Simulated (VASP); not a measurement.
Elastic constants (GPa) of a crystal from VASP with PBEsol GGA, VASP's PBE PAW potentials (set 64):

```csv
,xx,yy,zz,yz,xz,xy
xx,109.1,55.7,66.3,-15.8,0.0,0.0
yy,55.7,128.0,63.0,17.2,0.0,0.0
zz,66.3,63.0,95.9,1.4,0.0,0.0
yz,-15.8,17.2,1.4,38.1,0.0,0.0
xz,0.0,0.0,0.0,0.0,25.9,-0.6
xy,0.0,0.0,0.0,0.0,-0.6,16.1
```

The tensor is in a Cartesian frame with x along the crystal's twofold axis. Finite-difference elastic constants of metals are sensitive to mesh and smearing; shear constants can be off by tens of GPa.

Question: Work out the Voigt, Reuss and Hill moduli, Young's modulus and Poisson's ratio.

Answer: All eigenvalues are positive (smallest 16.1 GPa), so the crystal is elastically stable. K_V = (C11+C22+C33+2(C12+C13+C23))/9 = (333.0 + 2×185.0)/9 = 78.1 GPa; G_V = (333.0 − 185.0 + 3×80.1)/15 = 25.9 GPa. From the compliances, K_R = 77.6 GPa and G_R = 21.2 GPa. Hill: K = 77.8 GPa, G = 23.5 GPa, E = 9KG/(3K+G) = 64.2 GPa, ν = (3K−2G)/(2(3K+G)) = 0.363. K/G = 3.31, above Pugh's 1.75; universal anisotropy A^U = 1.11.

Question: With a density of 9.86 g/cm³, what are the mean sound speeds?

Answer: v_l = √((K+4G/3)/ρ) = 3.33 km/s and v_t = √(G/ρ) = 1.55 km/s. The crystal is Te₂Au (sg12), monoclinic.

The compound is Te2Au in the sg12 structure. It was relaxed first, which changed the volume by -5 %. The electron count is odd and the run is not spin-polarised, which forces a metal.
